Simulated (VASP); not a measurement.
A 63-atom supercell of SiC (zinc blende) holds C vacancy in charge state +1. It is relaxed twice with PBE, for total moments of 1 and 3 μB, and each structure then gets a single HSE06 run with its moment held and its atoms fixed. These are HSE06 screened hybrid, VASP's PBE PAW potentials (set 64) (plane waves; VASP) values and carry that method's errors. Run with PREC = Normal, LREAL = Auto, ISYM = 0, NELECT = 251.0, EDIFF = 1E-5, 400 eV cut-off, 1×1×1 Γ-centred mesh, Gaussian smearing of 0.050 eV, potentials Si C.

The cell is charged, with a uniform compensating background. The supercell is sampled at Γ alone, which is coarse: total energies, pressure and levels can be off, energies of defects by several tenths of an eV.

**Question.** Which spin state lies lower, and by how much?

**Answer.** The state with 1 μB lies lower, by 2.13 eV.

The cell is a supercell with a defect, built from SiC (zinc blende). The cell's shape and the atoms' positions come from PBE relaxations.
